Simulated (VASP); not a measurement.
# 1T-HfS2 monolayer under biaxial strain, part 5 of 7

Aim: strain 1T-HfS2 monolayer in both directions of its plane and follow energy, thickness and gap.

VASP 6.6.1, plane waves and PAW; the level of theory is named at each step.

So far. Step 11 (Strained, atoms relaxed, biaxial strain -0.01): The run ended after 3 ionic steps, 0.004 eV below its first step, once the forces on the free atoms met EDIFFG = -0.015.

## Step 12: Strained, levels with spin-orbit coupling, biaxial strain -0.01

This step: PBE with D3(BJ), spin-orbit coupling; plane waves and PAW (Hf, S) (VASP 6.6.1).

Contents of INCAR:

```
SYSTEM = HfS2
PREC = Normal
ENCUT = 350
EDIFF = 1E-06
NELM = 120
ISMEAR = 0
SIGMA = 0.03
LREAL = .FALSE.
ALGO = Fast
GGA = PE
IVDW = 12
LNONCOLLINEAR = .TRUE.
MAGMOM = 0 0 0 0 0 0 0 0 0
NBANDS = 28
GGA_COMPAT = .FALSE.
LASPH = .TRUE.
LSORBIT = .TRUE.
LMAXMIX = 4
LWAVE = .FALSE.
LCHARG = .FALSE.
KPAR = 4
IDIPOL = 3
LDIPOL = .TRUE.
DIPOL = 0.5 0.5 0.5
LVHAR = .TRUE.
LVACPOTAV = .TRUE.
```

Contents of POSCAR:

```
HfS2
1.0
    3.5659607905      0.0000000000      0.0000000000
   -1.7829803953      3.0882126336      0.0000000000
    0.0000000000      0.0000000000     22.0000000000
Hf S
1 2
Direct
    0.0000000000      0.0000000000      0.5000000000
    0.3333333333      0.6666666667      0.4331508930
    0.6666666667      0.3333333333      0.5668491070
```

Contents of KPOINTS:

```
Automatic mesh
0
Gamma
12 12 1
0 0 0
```

Contents of KPOINTS_OPT:

```
Line mode
14
Line-mode
Reciprocal
  0.00000000   0.00000000   0.00000000 GAMMA
  0.50000000   0.00000000   0.00000000 M

  0.50000000   0.00000000   0.00000000 M
  0.33333333   0.33333333   0.00000000 K

  0.33333333   0.33333333   0.00000000 K
  0.00000000   0.00000000   0.00000000 GAMMA
```

PAW data sets: Hf and S (PBE family, release 64).

Command:

```
$ mpirun -np 4 vasp_ncl
```

The log of the run:

```text
[... set-up lines as in an earlier step ...]
 entering main loop
       N       E                     dE             d eps       ncg     rms          rms(c)
DAV:   1     0.989136529489E+02    0.98914E+02   -0.40451E+03  1080   0.592E+02
DAV:   2    -0.840410715399E+01   -0.10732E+03   -0.10132E+03  1664   0.146E+02
DAV:   3    -0.243246969444E+02   -0.15921E+02   -0.15761E+02  1428   0.640E+01
DAV:   4    -0.247859761818E+02   -0.46128E+00   -0.45926E+00  1472   0.135E+01
[...]
RMM:  20    -0.230085497588E+02   -0.21820E-04   -0.69192E-07  1028   0.419E-03    0.437E-03
RMM:  21    -0.230085650517E+02   -0.15293E-04   -0.15426E-06  1181   0.572E-03    0.301E-03
RMM:  22    -0.230085657587E+02   -0.70704E-06   -0.16384E-07   898   0.259E-03
 [... a notice as in an earlier step ...]

   1 F= -.23714464E+02 E0= -.23714464E+02  d E =-.379657E-21  mag=    -0.0000     0.0000     0.0000
 Start KPOINTS_OPT (optional k-point list driver)
k-point batch [1-19\42]
       N       E                     dE             ncg
DAV:   1    -0.353913755304E+03   -0.51842E+04     1072
DAV:   2    -0.222398492148E+04   -0.18701E+04     1592
DAV:   3    -0.252039423083E+04   -0.29641E+03     1468
DAV:   4    -0.252865865843E+04   -0.82644E+01     1484
DAV:   5    -0.252890783302E+04   -0.24917E+00     1584
DAV:   6    -0.252891381189E+04   -0.59789E-02     1524
DAV:   7    -0.252891412960E+04   -0.31771E-03     1676
DAV:   8    -0.252891413630E+04   -0.66989E-05     1348
DAV:   9    -0.252891413655E+04   -0.24731E-06     1168
[...]
k-point batch [39-42\42]
       N       E                     dE             ncg
DAV:   1     0.542567288676E+04   -0.15174E+03      232
DAV:   2     0.507971893995E+04   -0.34595E+03      340
DAV:   3     0.501259120718E+04   -0.67128E+02      308
DAV:   4     0.501010941899E+04   -0.24818E+01      304
DAV:   5     0.500998999628E+04   -0.11942E+00      376
DAV:   6     0.500998872420E+04   -0.12721E-02      328
DAV:   7     0.500998866548E+04   -0.58729E-04      372
DAV:   8     0.500998866469E+04   -0.78476E-06      296
```

Elapsed: 44 s, on 4 MPI ranks of AMD EPYC 9R45, shared host; peak memory 1.7 GiB.

OUTCAR, selected parts (step 12):

```text
 Edisp (eV)   -0.70590

  Total       0.70032     0.70032    -0.02278    -0.00000     0.00000     0.00000
  in kB       4.63126     4.63126    -0.15065    -0.00000     0.00000     0.00000
  external pressure =        3.04 kB  Pullay stress =        0.00 kB

 POSITION                                       TOTAL-FORCE (eV/Angst)
 -----------------------------------------------------------------------------------
      0.00000      0.00000     11.00000         0.000000      0.000000      0.000000
     -0.00000      2.05881      9.52932        -0.000000     -0.000000     -0.002041
      1.78298      1.02940     12.47068         0.000000      0.000000      0.002041
 -----------------------------------------------------------------------------------
    total drift:                                0.000000     -0.000000     -0.000000

  FREE ENERGIE OF THE ION-ELECTRON SYSTEM (eV)
  ---------------------------------------------------
  free  energy   TOTEN  =       -23.7144635013 eV

  energy  without entropy=      -23.7144635013  energy(sigma->0) =      -23.71446350

[... 2 parts as in an earlier step ...]

[... 1 further part left out ...]
[key lines of the parts left out:]
E-fermi :  -3.3284
```

## Step 13: Strained, atoms relaxed, biaxial strain 0

This step: PBE with D3(BJ); plane waves and PAW (Hf, S) (VASP 6.6.1).

Contents of INCAR:

```
SYSTEM = HfS2
PREC = Normal
ENCUT = 350
EDIFF = 1E-06
NELM = 120
ISMEAR = 0
SIGMA = 0.03
LREAL = .FALSE.
ALGO = Fast
GGA = PE
IVDW = 12
NBANDS = 14
LASPH = .TRUE.
LORBIT = 11
LWAVE = .FALSE.
LCHARG = .FALSE.
KPAR = 4
IBRION = 2
NSW = 30
ISIF = 2
EDIFFG = -0.015
POTIM = 0.4
MAXMIX = 40
IDIPOL = 3
LDIPOL = .TRUE.
DIPOL = 0.5 0.5 0.5
```

Contents of POSCAR:

```
HfS2
1.0
    3.6019805965      0.0000000000      0.0000000000
   -1.8009902983      3.1194067006      0.0000000000
    0.0000000000      0.0000000000     22.0000000000
Hf S
1 2
Direct
    0.0000000000      0.0000000000      0.5000000000
    0.3333333333      0.6666666667      0.4338716141
    0.6666666667      0.3333333333      0.5661283859
```

KPOINTS is that of step 12.

Command:

```
$ mpirun -np 4 vasp_std
```

The log of the run:

```text
[... set-up lines as in an earlier step ...]
 entering main loop
       N       E                     dE             d eps       ncg     rms          rms(c)
[... 5 cycles as in an earlier step ...]
RMM:   6    -0.230969219220E+02    0.17175E+01   -0.28851E+00   532   0.779E+00    0.874E+00
RMM:   7    -0.230061726645E+02    0.90749E-01   -0.20917E+00   532   0.663E+00    0.279E+00
RMM:   8    -0.229580277355E+02    0.48145E-01   -0.33149E-01   532   0.329E+00    0.101E+00
RMM:   9    -0.229476229131E+02    0.10405E-01   -0.36966E-02   541   0.126E+00    0.424E-01
[...]
RMM:  19    -0.229479166471E+02   -0.91317E-05   -0.95865E-07   388   0.436E-03    0.833E-04
RMM:  20    -0.229479210536E+02   -0.44065E-05   -0.39004E-07   385   0.304E-03    0.103E-03
RMM:  21    -0.229479215737E+02   -0.52016E-06   -0.81568E-08   302   0.160E-03
   1 F= -.23640683E+02 E0= -.23640683E+02  d E =-.236407E+02
[...]
reached required accuracy - stopping structural energy minimisation
```

It took 6.4 s on 4 MPI ranks; peak memory 0.67 GiB.

From OUTCAR (step 13):

```text
 Edisp (eV)   -0.69276

  Total       0.02245     0.02245    -0.01560    -0.00000     0.00000    -0.00000
  in kB       0.14554     0.14554    -0.10109    -0.00000     0.00000    -0.00000
  external pressure =        0.06 kB  Pullay stress =        0.00 kB

 POSITION                                       TOTAL-FORCE (eV/Angst)
 -----------------------------------------------------------------------------------
      0.00000      0.00000     11.00000        -0.000000      0.000000      0.000000
     -0.00000      2.07960      9.54518         0.000000      0.000000     -0.004525
      1.80099      1.03980     12.45482        -0.000000      0.000000      0.004525
 -----------------------------------------------------------------------------------
    total drift:                                0.000000      0.000000     -0.000000

  FREE ENERGIE OF THE ION-ELECTRON SYSTEM (eV)
  ---------------------------------------------------
  free  energy   TOTEN  =       -23.6406834355 eV

  energy  without entropy=      -23.6406834355  energy(sigma->0) =      -23.64068344

[... 3 parts as in an earlier step ...]

[... 1 further part left out ...]
[key lines of the parts left out:]
E-fermi :  -3.5416
```

The start already met the threshold, so nothing moved, which says little where the restoring forces are soft.

## Step 14: Strained, levels with spin-orbit coupling, biaxial strain 0

This step: PBE with D3(BJ), spin-orbit coupling; plane waves and PAW (Hf, S) (VASP 6.6.1).

Contents of INCAR:

```
SYSTEM = HfS2
PREC = Normal
ENCUT = 350
EDIFF = 1E-06
NELM = 120
ISMEAR = 0
SIGMA = 0.03
LREAL = .FALSE.
ALGO = Fast
GGA = PE
IVDW = 12
LNONCOLLINEAR = .TRUE.
MAGMOM = 0 0 0 0 0 0 0 0 0
NBANDS = 28
GGA_COMPAT = .FALSE.
LASPH = .TRUE.
LSORBIT = .TRUE.
LMAXMIX = 4
LWAVE = .FALSE.
LCHARG = .FALSE.
KPAR = 4
IDIPOL = 3
LDIPOL = .TRUE.
DIPOL = 0.5 0.5 0.5
LVHAR = .TRUE.
LVACPOTAV = .TRUE.
```

POSCAR is that of step 13.

KPOINTS is that of step 13.

KPOINTS_OPT is that of step 12.

Command:

```
$ mpirun -np 4 vasp_ncl
```

The log of the run:

```text
[... set-up lines as in an earlier step ...]
 entering main loop
       N       E                     dE             d eps       ncg     rms          rms(c)
DAV:   1     0.985176346535E+02    0.98518E+02   -0.40449E+03  1104   0.591E+02
DAV:   2    -0.826217141485E+01   -0.10678E+03   -0.10033E+03  1672   0.144E+02
DAV:   3    -0.243831367243E+02   -0.16121E+02   -0.15955E+02  1456   0.636E+01
DAV:   4    -0.248616205617E+02   -0.47848E+00   -0.47669E+00  1456   0.137E+01
[...]
RMM:  20    -0.230288312411E+02   -0.21476E-04   -0.61583E-07  1007   0.417E-03    0.275E-03
RMM:  21    -0.230288489147E+02   -0.17674E-04   -0.12758E-06  1133   0.526E-03    0.327E-03
RMM:  22    -0.230288495690E+02   -0.65428E-06   -0.15773E-07   924   0.242E-03
 [... a notice as in an earlier step ...]

   1 F= -.23721611E+02 E0= -.23721611E+02  d E =-.898776E-19  mag=    -0.0000     0.0000    -0.0000
 Start KPOINTS_OPT (optional k-point list driver)
k-point batch [1-19\42]
       N       E                     dE             ncg
DAV:   1    -0.358107596258E+03   -0.52413E+04     1064
DAV:   2    -0.223299813412E+04   -0.18749E+04     1640
DAV:   3    -0.253439118841E+04   -0.30139E+03     1456
DAV:   4    -0.254315862957E+04   -0.87674E+01     1456
DAV:   5    -0.254339996295E+04   -0.24133E+00     1580
DAV:   6    -0.254340642537E+04   -0.64624E-02     1512
DAV:   7    -0.254340677582E+04   -0.35045E-03     1672
DAV:   8    -0.254340678431E+04   -0.84819E-05     1388
DAV:   9    -0.254340678478E+04   -0.47749E-06     1188
[...]
k-point batch [39-42\42]
       N       E                     dE             ncg
DAV:   1     0.540538600180E+04   -0.15930E+03      232
DAV:   2     0.506336125066E+04   -0.34202E+03      340
DAV:   3     0.499735148109E+04   -0.66010E+02      312
DAV:   4     0.499524192560E+04   -0.21096E+01      336
DAV:   5     0.499519104490E+04   -0.50881E-01      336
DAV:   6     0.499519014775E+04   -0.89714E-03      360
DAV:   7     0.499519012190E+04   -0.25857E-04      344
DAV:   8     0.499519012141E+04   -0.48707E-06      288
```

Run time: 44 s. Hardware: 4 MPI ranks; peak memory 1.7 GiB; 2.6 min of CPU time.

OUTCAR, selected parts (step 14):

```text
 Edisp (eV)   -0.69276

  Total      -0.04195    -0.04195    -0.05046     0.00000     0.00000     0.00000
  in kB      -0.27189    -0.27189    -0.32703     0.00000     0.00000     0.00000
  external pressure =       -0.29 kB  Pullay stress =        0.00 kB

 POSITION                                       TOTAL-FORCE (eV/Angst)
 -----------------------------------------------------------------------------------
      0.00000      0.00000     11.00000         0.000000      0.000000     -0.000000
     -0.00000      2.07960      9.54518        -0.000000      0.000000      0.006778
      1.80099      1.03980     12.45482         0.000000     -0.000000     -0.006778
 -----------------------------------------------------------------------------------
    total drift:                               -0.000000      0.000000     -0.000000

  FREE ENERGIE OF THE ION-ELECTRON SYSTEM (eV)
  ---------------------------------------------------
  free  energy   TOTEN  =       -23.7216114308 eV

  energy  without entropy=      -23.7216114308  energy(sigma->0) =      -23.72161143

[... 2 parts as in an earlier step ...]

[... 1 further part left out ...]
[key lines of the parts left out:]
E-fermi :  -3.4667
```

## Step 15: Strained, atoms relaxed, biaxial strain 0.01

This step: PBE with D3(BJ); plane waves and PAW (Hf, S) (VASP 6.6.1).

Contents of INCAR:

```
SYSTEM = HfS2
PREC = Normal
ENCUT = 350
EDIFF = 1E-06
NELM = 120
ISMEAR = 0
SIGMA = 0.03
LREAL = .FALSE.
ALGO = Fast
GGA = PE
IVDW = 12
NBANDS = 14
LASPH = .TRUE.
LORBIT = 11
LWAVE = .FALSE.
LCHARG = .FALSE.
KPAR = 4
IBRION = 2
NSW = 30
ISIF = 2
EDIFFG = -0.015
POTIM = 0.4
MAXMIX = 40
IDIPOL = 3
LDIPOL = .TRUE.
DIPOL = 0.5 0.5 0.5
```

Contents of POSCAR:

```
HfS2
1.0
    3.6380004025      0.0000000000      0.0000000000
   -1.8190002013      3.1506007676      0.0000000000
    0.0000000000      0.0000000000     22.0000000000
Hf S
1 2
Direct
    0.0000000000      0.0000000000      0.5000000000
    0.3333333333      0.6666666667      0.4338716141
    0.6666666667      0.3333333333      0.5661283859
```

KPOINTS is that of step 14.

Command:

```
$ mpirun -np 4 vasp_std
```

The log of the run:

```text
[... set-up lines as in an earlier step ...]
 entering main loop
       N       E                     dE             d eps       ncg     rms          rms(c)
DAV:   1     0.978189544261E+02    0.97819E+02   -0.40587E+03   540   0.586E+02
DAV:   2    -0.105269400922E+02   -0.10835E+03   -0.10127E+03   890   0.137E+02
DAV:   3    -0.245313668111E+02   -0.14004E+02   -0.13871E+02   742   0.596E+01
DAV:   4    -0.248819100948E+02   -0.35054E+00   -0.34893E+00   712   0.116E+01
[...]
RMM:  19    -0.229534506372E+02   -0.11197E-04   -0.10587E-06   388   0.470E-03    0.146E-03
RMM:  20    -0.229534541014E+02   -0.34641E-05   -0.31793E-07   382   0.274E-03    0.101E-03
RMM:  21    -0.229534548863E+02   -0.78498E-06   -0.66157E-08   289   0.154E-03
   1 F= -.23631117E+02 E0= -.23631117E+02  d E =-.236311E+02
[...]
2 F= -.23633496E+02 E0= -.23633496E+02  d E =-.237905E-02
[...]
3 F= -.23634412E+02 E0= -.23634412E+02  d E =-.329448E-02
[...]
4 F= -.23634444E+02 E0= -.23634444E+02  d E =-.332652E-02
[...]
reached required accuracy - stopping structural energy minimisation
```

It took 16 s on 4 MPI ranks; peak memory 0.77 GiB.

From OUTCAR (step 15):

```text
 Edisp (eV)   -0.67980

 Edisp (eV)   -0.68004

  Total      -0.68059    -0.68059    -0.01843     0.00000     0.00000     0.00000
  in kB      -4.32429    -4.32429    -0.11708     0.00000     0.00000     0.00000
  external pressure =       -2.92 kB  Pullay stress =        0.00 kB

 POSITION                                       TOTAL-FORCE (eV/Angst)
 -----------------------------------------------------------------------------------
      0.00000      0.00000     11.00000        -0.000000      0.000000      0.000000
     -0.00000      2.10040      9.56172         0.000000      0.000000     -0.002817
      1.81900      1.05020     12.43828        -0.000000     -0.000000      0.002817
 -----------------------------------------------------------------------------------
    total drift:                                0.000000      0.000000     -0.000000

  FREE ENERGIE OF THE ION-ELECTRON SYSTEM (eV)
  ---------------------------------------------------
  free  energy   TOTEN  =       -23.6344436752 eV

  energy  without entropy=      -23.6344436752  energy(sigma->0) =      -23.63444368

[... 2 parts as in an earlier step ...]

[... 2 further parts left out ...]
[key lines of the parts left out:]
E-fermi :  -3.6920
```

The run ended after 4 ionic steps, 0.003 eV below its first step, once the forces on the free atoms met EDIFFG = -0.015.

## Step 16: Strained, levels with spin-orbit coupling, biaxial strain 0.01

This step: PBE with D3(BJ), spin-orbit coupling; plane waves and PAW (Hf, S) (VASP 6.6.1).

Contents of INCAR:

```
SYSTEM = HfS2
PREC = Normal
ENCUT = 350
EDIFF = 1E-06
NELM = 120
ISMEAR = 0
SIGMA = 0.03
LREAL = .FALSE.
ALGO = Fast
GGA = PE
IVDW = 12
LNONCOLLINEAR = .TRUE.
MAGMOM = 0 0 0 0 0 0 0 0 0
NBANDS = 28
GGA_COMPAT = .FALSE.
LASPH = .TRUE.
LSORBIT = .TRUE.
LMAXMIX = 4
LWAVE = .FALSE.
LCHARG = .FALSE.
KPAR = 4
IDIPOL = 3
LDIPOL = .TRUE.
DIPOL = 0.5 0.5 0.5
LVHAR = .TRUE.
LVACPOTAV = .TRUE.
```

Contents of POSCAR:

```
HfS2
1.0
    3.6380004025      0.0000000000      0.0000000000
   -1.8190002013      3.1506007676      0.0000000000
    0.0000000000      0.0000000000     22.0000000000
Hf S
1 2
Direct
    0.0000000000      0.0000000000      0.5000000000
    0.3333333333      0.6666666667      0.4346238591
    0.6666666667      0.3333333333      0.5653761409
```

KPOINTS is that of step 15.

KPOINTS_OPT is that of step 14.

Command:

```
$ mpirun -np 4 vasp_ncl
```

The log of the run:

```text
[... set-up lines as in an earlier step ...]
 entering main loop
       N       E                     dE             d eps       ncg     rms          rms(c)
DAV:   1     0.978252603006E+02    0.97825E+02   -0.40260E+03  1080   0.590E+02
DAV:   2    -0.815014337945E+01   -0.10598E+03   -0.10029E+03  1688   0.144E+02
DAV:   3    -0.244368552773E+02   -0.16287E+02   -0.16137E+02  1432   0.640E+01
DAV:   4    -0.249247858109E+02   -0.48793E+00   -0.48556E+00  1456   0.138E+01
[...]
RMM:  21    -0.230344810333E+02   -0.26656E-04   -0.13038E-06  1145   0.541E-03    0.299E-03
RMM:  22    -0.230344821574E+02   -0.11241E-05   -0.18976E-07   935   0.249E-03    0.209E-03
RMM:  23    -0.230344829335E+02   -0.77616E-06   -0.60331E-08   795   0.136E-03
 [... a notice as in an earlier step ...]

   1 F= -.23714520E+02 E0= -.23714520E+02  d E =-.942765E-19  mag=     0.0000    -0.0000     0.0000
 Start KPOINTS_OPT (optional k-point list driver)
k-point batch [1-19\42]
       N       E                     dE             ncg
DAV:   1    -0.396338932653E+03   -0.50774E+04     1088
DAV:   2    -0.225428081676E+04   -0.18579E+04     1612
DAV:   3    -0.254846645950E+04   -0.29419E+03     1480
DAV:   4    -0.255661175074E+04   -0.81453E+01     1488
DAV:   5    -0.255684070851E+04   -0.22896E+00     1608
DAV:   6    -0.255684694549E+04   -0.62370E-02     1540
DAV:   7    -0.255684726504E+04   -0.31954E-03     1696
DAV:   8    -0.255684727189E+04   -0.68549E-05     1320
DAV:   9    -0.255684727232E+04   -0.42969E-06     1200
[...]
k-point batch [39-42\42]
       N       E                     dE             ncg
DAV:   1     0.535497808643E+04   -0.17094E+03      248
DAV:   2     0.500929660573E+04   -0.34568E+03      312
DAV:   3     0.494486210589E+04   -0.64434E+02      328
DAV:   4     0.494265029374E+04   -0.22118E+01      320
DAV:   5     0.494257343043E+04   -0.76863E-01      360
DAV:   6     0.494257251375E+04   -0.91668E-03      332
DAV:   7     0.494257247040E+04   -0.43355E-04      348
DAV:   8     0.494257246970E+04   -0.70358E-06      272
```

The job ended after 48 s (4 MPI ranks; peak memory 1.7 GiB).

From OUTCAR (step 16):

```text
 Edisp (eV)   -0.68004

  Total      -0.74160    -0.74160    -0.05853     0.00000     0.00000    -0.00000
  in kB      -4.71195    -4.71195    -0.37191     0.00000     0.00000    -0.00000
  external pressure =       -3.27 kB  Pullay stress =        0.00 kB

 POSITION                                       TOTAL-FORCE (eV/Angst)
 -----------------------------------------------------------------------------------
      0.00000      0.00000     11.00000        -0.000000      0.000000      0.000000
     -0.00000      2.10040      9.56172         0.000000     -0.000000      0.009631
      1.81900      1.05020     12.43828        -0.000000      0.000000     -0.009631
 -----------------------------------------------------------------------------------
    total drift:                                0.000000     -0.000000      0.000000

  FREE ENERGIE OF THE ION-ELECTRON SYSTEM (eV)
  ---------------------------------------------------
  free  energy   TOTEN  =       -23.7145204226 eV

  energy  without entropy=      -23.7145204226  energy(sigma->0) =      -23.71452042

[... 2 parts as in an earlier step ...]

[... 1 further part left out ...]
[key lines of the parts left out:]
E-fermi :  -3.5841
```

On-site spin-orbit energy by atom:

```tsv
atom	on-site spin-orbit energy (eV)
Hf1	-0.157
S2	-0.003
S3	-0.003
```

(Part 5 of 7 ends here.)

[Lines on the potential files, build, host, timing and source positions are cut from VASP's logs without a mark.]

[Logs are printed without paths, hosts, clocks, repeated set-up lines and the standing remarks that a program may print on its own settings, such as how far it seeks lower states.]

[Hosts, paths, dates, database ids (printed as entryN), source tags and the programs' standing remarks are cut or masked in the printed files.]

[Runs that stopped without an error message from VASP are left out.]

[In band tables of VASP the shares of atoms and orbitals are scaled to a sum of 1 inside the atoms' spheres.]
